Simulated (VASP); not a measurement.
Output of a VASP run:

File OSZICAR:
```
...
DAV:  12    -0.656843741923E+02    0.16557E-05   -0.28910E-05  4167   0.284E-02    0.135E-02
DAV:  13    -0.656843734823E+02    0.70994E-06   -0.18882E-06  3252   0.664E-03
   1 F= -.65684373E+02 E0= -.65684187E+02  d E =-.656844E+02
       N       E                     dE             d eps       ncg     rms          rms(c)
DAV:   1    -0.656961961028E+02   -0.11822E-01   -0.31854E-01  4210   0.457E+00    0.826E-01
DAV:   2    -0.656868828734E+02    0.93132E-02   -0.72946E-02  4320   0.188E+00    0.314E-01
DAV:   3    -0.656849530333E+02    0.19298E-02   -0.67452E-03  4383   0.541E-01    0.129E-01
DAV:   4    -0.656845220749E+02    0.43096E-03   -0.17238E-03  4582   0.209E-01    0.301E-02
DAV:   5    -0.656845192833E+02    0.27916E-05   -0.11357E-04  4469   0.644E-02    0.209E-02
DAV:   6    -0.656845201020E+02   -0.81874E-06   -0.58908E-06  4263   0.128E-02
   2 F= -.65684520E+02 E0= -.65684340E+02  d E =-.146620E-03
       N       E                     dE             d eps       ncg     rms          rms(c)
DAV:   1    -0.656869392895E+02   -0.24200E-02   -0.61599E-02  4185   0.201E+00    0.366E-01
DAV:   2    -0.656851371666E+02    0.18021E-02   -0.14031E-02  4320   0.824E-01    0.138E-01
DAV:   3    -0.656847663965E+02    0.37077E-03   -0.12880E-03  4383   0.236E-01    0.564E-02
DAV:   4    -0.656846824860E+02    0.83910E-04   -0.33120E-04  4572   0.913E-02    0.131E-02
DAV:   5    -0.656846820309E+02    0.45510E-06   -0.21022E-05  4410   0.275E-02    0.931E-03
DAV:   6    -0.656846821574E+02   -0.12649E-06   -0.99222E-07  2563   0.572E-03
   3 F= -.65684682E+02 E0= -.65684498E+02  d E =-.308675E-03
       N       E                     dE             d eps       ncg     rms          rms(c)
DAV:   1    -0.656903047222E+02   -0.56227E-02   -0.18772E-01  4165   0.372E+00    0.548E-01
DAV:   2    -0.656860206255E+02    0.42841E-02   -0.33223E-02  4230   0.130E+00    0.221E-01
DAV:   3    -0.656851406759E+02    0.87995E-03   -0.29290E-03  4424   0.357E-01    0.937E-02
DAV:   4    -0.656849083896E+02    0.23229E-03   -0.90437E-04  4621   0.155E-01    0.206E-02
DAV:   5    -0.656849109157E+02   -0.25261E-05   -0.56268E-05  4472   0.424E-02    0.150E-02
DAV:   6    -0.656849115371E+02   -0.62143E-06   -0.32113E-06  3764   0.996E-03
   4 F= -.65684912E+02 E0= -.65684732E+02  d E =-.229380E-03
       N       E                     dE             d eps       ncg     rms          rms(c)
DAV:   1    -0.656850350203E+02   -0.12410E-03   -0.40781E-03  4200   0.549E-01    0.808E-02
DAV:   2    -0.656849415668E+02    0.93454E-04   -0.72676E-04  4265   0.193E-01    0.325E-02
DAV:   3    -0.656849222882E+02    0.19279E-04   -0.64035E-05  4429   0.528E-02    0.138E-02
DAV:   4    -0.656849171918E+02    0.50964E-05   -0.19591E-05  4601   0.226E-02    0.294E-03
DAV:   5    -0.656849172229E+02   -0.31110E-07   -0.10797E-06  2348   0.620E-03
   5 F= -.65684917E+02 E0= -.65684737E+02  d E =-.235065E-03
       N       E                     dE             d eps       ncg     rms          rms(c)
DAV:   1    -0.656850351265E+02   -0.11793E-03   -0.16254E-02  4492   0.132E+00    0.726E-02
DAV:   2    -0.656850375284E+02   -0.24018E-05   -0.13056E-03  4265   0.290E-01    0.379E-02
DAV:   3    -0.656849982207E+02    0.39308E-04   -0.10352E-04  4727   0.577E-02    0.873E-03
DAV:   4    -0.656849980355E+02    0.18521E-06   -0.79615E-06  4435   0.160E-02
   6 F= -.65684998E+02 E0= -.65684818E+02  d E =-.808126E-04
```

OUTCAR:
```
------------------------ aborting loop because EDIFF is reached ----------------------------------------
  FORCE on cell =-STRESS in cart. coord.  units (eV):
  Direction    XX          YY          ZZ          XY          YZ          ZX
  --------------------------------------------------------------------------------------
  Total       -0.0207935     -0.0041960      0.0081833      0.0000000      0.0000000      0.0000000
  in kB       -0.3142371     -0.0634107      0.1236678      0.0000000      0.0000000      0.0000000
  external PRESSURE =      -0.0846600 kB  Pullay stress =       0.0000000 kB
  volume of cell :      106.02
      direct lattice vectors                 reciprocal lattice vectors
     5.497786007 -0.000000000  0.000000000     0.181891401 -0.000000000  0.000000000
     0.000000000  3.046734930  0.000000000     0.000000000  0.328220217  0.000000000
     0.000000000  0.000000000  6.329330782     0.000000000  0.000000000  0.157994587
  FREE ENERGIE OF THE ION-ELECTRON SYSTEM (eV)
  ---------------------------------------------------
  free  energy   TOTEN  =       -65.6849980355 eV

  energy  without entropy=      -65.6844579291  energy(sigma->0) =      -65.68481800

 reached required accuracy - stopping structural energy minimisation
```
(Selected blocks of OUTCAR.)

POSCAR:
```
SiRh
1
    5.4909120077     0.0000000000     0.0000000000
   -0.0000000000     3.0540294174     0.0000000000
    0.0000000000     0.0000000000     6.3221316160
Si Rh
4 4
Direct
  0.1850374010   0.2500000000   0.4432707860
  0.8149625990   0.7500000000   0.5567292140
  0.3149625990   0.7500000000   0.9432707860
  0.6850374010   0.2500000000   0.0567292140
  0.0027220592   0.2500000000   0.7981923651
  0.9972779408   0.7500000000   0.2018076349
  0.4972779408   0.7500000000   0.2981923651
  0.5027220592   0.2500000000   0.7018076349
```

### Question
Write an INCAR and KPOINTS that could have produced this output.

### Answer
This is not unique; one that fits is the input of the run itself, LDA (Ceperley-Alder, Perdew-Zunger), plane waves, VASP's LDA PAW potentials (set 64).

### INCAR
```
SYSTEM = SiRh
PREC = Accurate
ENCUT = 400
EDIFF = 1E-6
NELM = 100
ALGO = Normal
LREAL = .FALSE.
LASPH = .TRUE.
ISMEAR = 1
SIGMA = 0.1
LMAXMIX = 4
LWAVE = .FALSE.
LCHARG = .FALSE.
IBRION = 2
ISIF = 3
NSW = 60
EDIFFG = -0.02
```

**KPOINTS**
```
kpoints
0
G
  5 9 5
```

POTCAR, in this order: Si Rh_pv (LDA.64 set). Program: vasp_std.

The structure comes from a computed database's SiRh entry (Pnma); how it stands against other phases isn't given here. This run relaxes it. Symmetry was kept, so distortions that lower it aren't found. The start is the result of an earlier pass.
